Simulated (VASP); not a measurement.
Level of theory: PBE GGA, VASP's PBE PAW potentials (set 64) (plane waves; VASP 6.6.1).

VASP ran on this input.

POSCAR:
```
TiSe2
1
    1.8054000000    -3.1270450000     0.0000000000
    1.8054000000     3.1270450000     0.0000000000
    0.0000000000     0.0000000000     6.1302000000
Ti Se
1 2
Direct
  0.0000000000   0.0000000000   0.0000000000
  0.3333330000   0.6666670000   0.2550000000
  0.6666670000   0.3333330000   0.7450000000
```

INCAR:
```
LCHARG=F
PREC=Accurate
LREAL=F   # projection in real space or not
GGA=PE   # PBE
ENCUT=400   # plane-wave cut-off (eV)
NELM=100   # most electronic steps
ISMEAR=1   # Methfessel-Paxton
ISIF=2   # forces and stress, cell fixed
SYSTEM=TiSe2
EDIFF=1E-6
BMIX=0.0001
SIGMA=0.1   # width (eV)
LMAXMIX=4
IMIX=1
AMIX=0.6
ALGO=Normal   # blocked Davidson
LASPH=T   # aspherical one-centre terms
LWAVE=F
```

KPOINTS:
```
Automatic mesh
0
Gamma
9 9 5
0 0 0
```

POTCAR, in this order: Ti_sv Se (PBE.64 set). Program: vasp_std.

Output of the run:

### OSZICAR
```
...
DAV:  12    -0.679463591287E+03   -0.21422E+03   -0.15929E+04  2872   0.603E+02    0.153E+02
DAV:  13    -0.464972952590E+03    0.21449E+03   -0.11585E+04  2680   0.689E+02    0.152E+02
DAV:  14    -0.667307181972E+03   -0.20233E+03   -0.15779E+04  2808   0.596E+02    0.150E+02
DAV:  15    -0.453538441093E+03    0.21377E+03   -0.11371E+04  2744   0.676E+02    0.150E+02
DAV:  16    -0.660203549820E+03   -0.20667E+03   -0.15589E+04  2792   0.627E+02    0.149E+02
DAV:  17    -0.447444010912E+03    0.21276E+03   -0.11191E+04  2688   0.674E+02    0.149E+02
DAV:  18    -0.643035817323E+03   -0.19559E+03   -0.15124E+04  2832   0.624E+02    0.149E+02
DAV:  19    -0.459585122109E+03    0.18345E+03   -0.11383E+04  2760   0.673E+02    0.150E+02
DAV:  20    -0.670095809678E+03   -0.21051E+03   -0.15798E+04  2808   0.615E+02    0.148E+02
DAV:  21    -0.447676284136E+03    0.22242E+03   -0.11214E+04  2720   0.674E+02    0.147E+02
DAV:  22    -0.647958421573E+03   -0.20028E+03   -0.15293E+04  2768   0.623E+02    0.149E+02
DAV:  23    -0.449655134399E+03    0.19830E+03   -0.11165E+04  2736   0.670E+02    0.149E+02
DAV:  24    -0.648566311208E+03   -0.19891E+03   -0.15287E+04  2768   0.616E+02    0.146E+02
DAV:  25    -0.447824586489E+03    0.20074E+03   -0.11151E+04  2736   0.669E+02    0.147E+02
DAV:  26    -0.648349522353E+03   -0.20052E+03   -0.15255E+04  2792   0.619E+02    0.146E+02
DAV:  27    -0.452854912168E+03    0.19549E+03   -0.11261E+04  2760   0.673E+02    0.147E+02
DAV:  28    -0.658411089074E+03   -0.20556E+03   -0.15498E+04  2816   0.622E+02    0.147E+02
DAV:  29    -0.444724526474E+03    0.21369E+03   -0.11151E+04  2720   0.673E+02    0.147E+02
DAV:  30    -0.648134438664E+03   -0.20341E+03   -0.15262E+04  2792   0.630E+02    0.147E+02
DAV:  31    -0.447577219441E+03    0.20056E+03   -0.11146E+04  2712   0.672E+02    0.147E+02
DAV:  32    -0.643291803808E+03   -0.19571E+03   -0.15209E+04  2800   0.624E+02    0.146E+02
DAV:  33    -0.446004735429E+03    0.19729E+03   -0.11112E+04  2704   0.669E+02    0.146E+02
DAV:  34    -0.636741874287E+03   -0.19074E+03   -0.15017E+04  2800   0.621E+02    0.145E+02
DAV:  35    -0.451092124998E+03    0.18565E+03   -0.11191E+04  2728   0.670E+02    0.146E+02
DAV:  36    -0.663537878457E+03   -0.21245E+03   -0.15630E+04  2800   0.630E+02    0.147E+02
DAV:  37    -0.445118590059E+03    0.21842E+03   -0.11145E+04  2688   0.671E+02    0.146E+02
DAV:  38    -0.638970902915E+03   -0.19385E+03   -0.15114E+04  2760   0.625E+02    0.148E+02
DAV:  39    -0.451131500252E+03    0.18784E+03   -0.11199E+04  2696   0.674E+02    0.147E+02
DAV:  40    -0.647895373769E+03   -0.19676E+03   -0.15312E+04  2784   0.630E+02    0.146E+02
DAV:  41    -0.448488307075E+03    0.19941E+03   -0.11144E+04  2728   0.672E+02    0.146E+02
DAV:  42    -0.644680108544E+03   -0.19619E+03   -0.15182E+04  2792   0.625E+02    0.145E+02
DAV:  43    -0.449334571298E+03    0.19535E+03   -0.11161E+04  2752   0.671E+02    0.146E+02
DAV:  44    -0.649006640651E+03   -0.19967E+03   -0.15282E+04  2760   0.616E+02    0.148E+02
DAV:  45    -0.446532879359E+03    0.20247E+03   -0.11151E+04  2736   0.667E+02    0.146E+02
DAV:  46    -0.644886239063E+03   -0.19835E+03   -0.15191E+04  2776   0.629E+02    0.144E+02
DAV:  47    -0.440991231080E+03    0.20390E+03   -0.11002E+04  2728   0.664E+02    0.145E+02
DAV:  48    -0.638781173085E+03   -0.19779E+03   -0.15060E+04  2800   0.626E+02    0.143E+02
DAV:  49    -0.444399573673E+03    0.19438E+03   -0.11010E+04  2696   0.672E+02    0.144E+02
DAV:  50    -0.650660376598E+03   -0.20626E+03   -0.15306E+04  2800   0.614E+02    0.148E+02
DAV:  51    -0.450044454258E+03    0.20062E+03   -0.11189E+04  2688   0.673E+02    0.147E+02
DAV:  52    -0.655064034386E+03   -0.20502E+03   -0.15422E+04  2808   0.621E+02    0.149E+02
DAV:  53    -0.450327236451E+03    0.20474E+03   -0.11205E+04  2744   0.670E+02    0.149E+02
DAV:  54    -0.656792069980E+03   -0.20646E+03   -0.15518E+04  2784   0.621E+02    0.148E+02
DAV:  55    -0.440837583536E+03    0.21595E+03   -0.11058E+04  2696   0.670E+02    0.147E+02
DAV:  56    -0.625555100856E+03   -0.18472E+03   -0.14759E+04  2792   0.623E+02    0.146E+02
DAV:  57    -0.451767708535E+03    0.17379E+03   -0.11139E+04  2720   0.668E+02    0.147E+02
DAV:  58    -0.653543450379E+03   -0.20178E+03   -0.15428E+04  2768   0.607E+02    0.147E+02
DAV:  59    -0.448769474976E+03    0.20477E+03   -0.11216E+04  2704   0.673E+02    0.147E+02
DAV:  60    -0.642172230330E+03   -0.19340E+03   -0.15093E+04  2832   0.619E+02    0.147E+02
DAV:  61    -0.460268950265E+03    0.18190E+03   -0.11386E+04  2720   0.682E+02    0.149E+02
DAV:  62    -0.673825841419E+03   -0.21356E+03   -0.15933E+04  2768   0.616E+02    0.148E+02
DAV:  63    -0.446447206903E+03    0.22738E+03   -0.11201E+04  2704   0.672E+02    0.147E+02
DAV:  64    -0.643193644674E+03   -0.19675E+03   -0.15156E+04  2792   0.621E+02    0.146E+02
DAV:  65    -0.447666341024E+03    0.19553E+03   -0.11134E+04  2728   0.665E+02    0.147E+02
DAV:  66    -0.650026926247E+03   -0.20236E+03   -0.15324E+04  2776   0.626E+02    0.148E+02
DAV:  67    -0.448885640511E+03    0.20114E+03   -0.11139E+04  2688   0.666E+02    0.147E+02
DAV:  68    -0.655599941896E+03   -0.20671E+03   -0.15403E+04  2792   0.624E+02    0.149E+02
DAV:  69    -0.454758215557E+03    0.20084E+03   -0.11257E+04  2704   0.677E+02    0.149E+02
DAV:  70    -0.657285749390E+03   -0.20253E+03   -0.15470E+04  2816   0.616E+02    0.150E+02
DAV:  71    -0.455714402855E+03    0.20157E+03   -0.11318E+04  2648   0.678E+02    0.150E+02
DAV:  72    -0.657401043456E+03   -0.20169E+03   -0.15509E+04  2792   0.616E+02    0.149E+02
DAV:  73    -0.457030063286E+03    0.20037E+03   -0.11376E+04  2704   0.678E+02    0.149E+02
DAV:  74    -0.660979958909E+03   -0.20395E+03   -0.15581E+04  2800   0.615E+02    0.149E+02
DAV:  75    -0.454121205177E+03    0.20686E+03   -0.11308E+04  2712   0.673E+02    0.150E+02
DAV:  76    -0.666892896750E+03   -0.21277E+03   -0.15694E+04  2808   0.623E+02    0.148E+02
DAV:  77    -0.447368051106E+03    0.21952E+03   -0.11206E+04  2688   0.674E+02    0.148E+02
DAV:  78    -0.656183229857E+03   -0.20882E+03   -0.15358E+04  2808   0.629E+02    0.148E+02
DAV:  79    -0.455557503407E+03    0.20063E+03   -0.11347E+04  2688   0.683E+02    0.149E+02
DAV:  80    -0.656648225549E+03   -0.20109E+03   -0.15483E+04  2784   0.623E+02    0.149E+02
DAV:  81    -0.451182261190E+03    0.20547E+03   -0.11277E+04  2688   0.675E+02    0.148E+02
DAV:  82    -0.652911377126E+03   -0.20173E+03   -0.15376E+04  2792   0.623E+02    0.149E+02
DAV:  83    -0.453592395434E+03    0.19932E+03   -0.11263E+04  2696   0.677E+02    0.148E+02
DAV:  84    -0.656140075605E+03   -0.20255E+03   -0.15460E+04  2792   0.619E+02    0.150E+02
DAV:  85    -0.447955821540E+03    0.20818E+03   -0.11187E+04  2656   0.672E+02    0.148E+02
DAV:  86    -0.644066622518E+03   -0.19611E+03   -0.15144E+04  2784   0.625E+02    0.148E+02
DAV:  87    -0.458916378747E+03    0.18515E+03   -0.11349E+04  2688   0.678E+02    0.149E+02
DAV:  88    -0.667920676563E+03   -0.20900E+03   -0.15704E+04  2800   0.611E+02    0.149E+02
DAV:  89    -0.455666582937E+03    0.21225E+03   -0.11301E+04  2704   0.680E+02    0.149E+02
DAV:  90    -0.662019942834E+03   -0.20635E+03   -0.15606E+04  2824   0.623E+02    0.149E+02
DAV:  91    -0.456874231454E+03    0.20515E+03   -0.11336E+04  2728   0.679E+02    0.150E+02
DAV:  92    -0.658148469037E+03   -0.20127E+03   -0.15502E+04  2800   0.620E+02    0.148E+02
DAV:  93    -0.456828733355E+03    0.20132E+03   -0.11371E+04  2712   0.680E+02    0.149E+02
DAV:  94    -0.664088665527E+03   -0.20726E+03   -0.15632E+04  2808   0.621E+02    0.151E+02
DAV:  95    -0.457325029350E+03    0.20676E+03   -0.11356E+04  2744   0.678E+02    0.150E+02
DAV:  96    -0.664150506309E+03   -0.20683E+03   -0.15643E+04  2808   0.615E+02    0.149E+02
DAV:  97    -0.453945907065E+03    0.21020E+03   -0.11330E+04  2720   0.678E+02    0.149E+02
DAV:  98    -0.660284133355E+03   -0.20634E+03   -0.15566E+04  2840   0.623E+02    0.148E+02
DAV:  99    -0.449827355980E+03    0.21046E+03   -0.11235E+04  2696   0.678E+02    0.147E+02
DAV: 100    -0.655269627281E+03   -0.20544E+03   -0.15411E+04  2864   0.629E+02
   1 F= -.65526963E+03 E0= -.65526934E+03  d E =-.871564E-03
```

### OUTCAR
```
------------------------ aborting loop EDIFF was not reached (unconverged)  ----------------------------
  FORCE on cell =-STRESS in cart. coord.  units (eV):
  Direction    XX          YY          ZZ          XY          YZ          ZX
  --------------------------------------------------------------------------------------
  Total     1106.0924900   1106.0928239    557.3858476      0.0000000     -0.0000000      0.0000000
  in kB    25602.9387599  25602.9464892  12901.9190076      0.0000000     -0.0000000      0.0000000
  external PRESSURE =   21369.2680856 kB  Pullay stress =       0.0000000 kB
  volume of cell :       69.22
      direct lattice vectors                 reciprocal lattice vectors
     1.805400000 -3.127045000  0.000000000     0.276946937 -0.159895364  0.000000000
     1.805400000  3.127045000  0.000000000     0.276946937  0.159895364  0.000000000
     0.000000000  0.000000000  6.130200000     0.000000000  0.000000000  0.163126815
  FREE ENERGIE OF THE ION-ELECTRON SYSTEM (eV)
  ---------------------------------------------------
  free  energy   TOTEN  =      -655.2696272809 eV

  energy  without entropy=     -655.2687557165  energy(sigma->0) =     -655.26933676
```
(Selected blocks of OUTCAR.)

### stdout
```
...
DAV:  81    -0.451182261190E+03    0.20547E+03   -0.11277E+04  2688   0.675E+02    0.148E+02
DAV:  82    -0.652911377126E+03   -0.20173E+03   -0.15376E+04  2792   0.623E+02    0.149E+02
DAV:  83    -0.453592395434E+03    0.19932E+03   -0.11263E+04  2696   0.677E+02    0.148E+02
DAV:  84    -0.656140075605E+03   -0.20255E+03   -0.15460E+04  2792   0.619E+02    0.150E+02
DAV:  85    -0.447955821540E+03    0.20818E+03   -0.11187E+04  2656   0.672E+02    0.148E+02
DAV:  86    -0.644066622518E+03   -0.19611E+03   -0.15144E+04  2784   0.625E+02    0.148E+02
DAV:  87    -0.458916378747E+03    0.18515E+03   -0.11349E+04  2688   0.678E+02    0.149E+02
DAV:  88    -0.667920676563E+03   -0.20900E+03   -0.15704E+04  2800   0.611E+02    0.149E+02
DAV:  89    -0.455666582937E+03    0.21225E+03   -0.11301E+04  2704   0.680E+02    0.149E+02
DAV:  90    -0.662019942834E+03   -0.20635E+03   -0.15606E+04  2824   0.623E+02    0.149E+02
DAV:  91    -0.456874231454E+03    0.20515E+03   -0.11336E+04  2728   0.679E+02    0.150E+02
DAV:  92    -0.658148469037E+03   -0.20127E+03   -0.15502E+04  2800   0.620E+02    0.148E+02
DAV:  93    -0.456828733355E+03    0.20132E+03   -0.11371E+04  2712   0.680E+02    0.149E+02
DAV:  94    -0.664088665527E+03   -0.20726E+03   -0.15632E+04  2808   0.621E+02    0.151E+02
DAV:  95    -0.457325029350E+03    0.20676E+03   -0.11356E+04  2744   0.678E+02    0.150E+02
DAV:  96    -0.664150506309E+03   -0.20683E+03   -0.15643E+04  2808   0.615E+02    0.149E+02
DAV:  97    -0.453945907065E+03    0.21020E+03   -0.11330E+04  2720   0.678E+02    0.149E+02
DAV:  98    -0.660284133355E+03   -0.20634E+03   -0.15566E+04  2840   0.623E+02    0.148E+02
DAV:  99    -0.449827355980E+03    0.21046E+03   -0.11235E+04  2696   0.678E+02    0.147E+02
DAV: 100    -0.655269627281E+03   -0.20544E+03   -0.15411E+04  2864   0.629E+02

 -----------------------------------------------------------------------------
|                                                                             |
|           W    W    AA    RRRRR   N    N  II  N    N   GGGG   !!!           |
|           W    W   A  A   R    R  NN   N  II  NN   N  G    G  !!!           |
|           W    W  A    A  R    R  N N  N  II  N N  N  G       !!!           |
|           W WW W  AAAAAA  RRRRR   N  N N  II  N  N N  G  GGG   !            |
|           WW  WW  A    A  R   R   N   NN  II  N   NN  G    G                |
|           W    W  A    A  R    R  N    N  II  N    N   GGGG   !!!           |
|                                                                             |
|     The electronic self-consistency was not achieved in the given           |
|     number of steps (NELM). The forces and other quantities evaluated       |
|     might not be reliable so examine the results carefully. If you find     |
|     spurious results, we suggest increasing NELM, if you were close to      |
|     convergence or switching to a different ALGO or adjusting the           |
|     density mixing parameters otherwise.                                    |
|                                                                             |
 -----------------------------------------------------------------------------

   1 F= -.65526963E+03 E0= -.65526934E+03  d E =-.871564E-03
```

The run did not converge; its last values are not results.

The compound is TiSe2 in the 1T layered structure. The cell was not relaxed at this level. The run is one of a series of settings (AMIX = 0.6, BMIX = 0.0001, IMIX = 1 against the base run), some of them coarse on purpose.
